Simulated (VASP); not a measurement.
Here is the system:

```xyz
8
Lattice="2.4541 0.0000 0.0000 0.0000 4.0075 0.0000 0.0000 0.0000 24.0654" Properties=species:S:1:pos:R:3 pbc="T T T"
Fe     0.8180     3.0056     7.9837
Fe     1.6361     1.0019     9.1405
Fe     2.4541     3.0056    10.2974
Fe     0.8180     1.0019    11.4542
Fe     1.6361     3.0056    12.6111
Fe     0.0000     1.0019    13.7680
Fe     0.8180     3.0056    14.9249
Fe     1.6361     1.0019    16.0817
```
Starting moments (μB, in the order of the record's atoms Fe Fe Fe Fe Fe Fe Fe Fe): 2.5 2.5 2.5 2.5 2.5 2.5 2.5 2.5.

Level of theory: PBE GGA, VASP's PBE PAW potentials (set 64) (plane waves; VASP). Settings: PREC = Normal, EDIFF = 1E-5, 400 eV cut-off, 11×7×1 Γ-centred mesh, first-order Methfessel-Paxton smearing of 0.10 eV, potentials Fe.

The ions are relaxed. Give the cell that the relaxation ends in.

```xyz
8
Lattice="2.4541 0.0000 0.0000 0.0000 4.0075 0.0000 0.0000 0.0000 24.0654" Properties=species:S:1:pos:R:3 pbc="T T T"
Fe     0.7135     3.0056     7.9849
Fe     1.6990     1.0019     9.0564
Fe     0.0121     3.0056    10.2775
Fe     0.8244     1.0019    11.4442
Fe     1.6297     3.0056    12.6212
Fe     2.4420     1.0019    13.7878
Fe     0.7551     3.0056    15.0090
Fe     1.7406     1.0019    16.0805
``` The cell ends with 20.23 μB, on the sites 2.81 2.46 2.37 2.33 2.33 2.37 2.46 2.81 μB.

How much energy does the relaxation gain?

The energy (σ→0) changes by -10.8 meV/atom, in 14 ionic steps.

The cell is a thin slab with vacuum, built from Fe (bcc): (211) face.
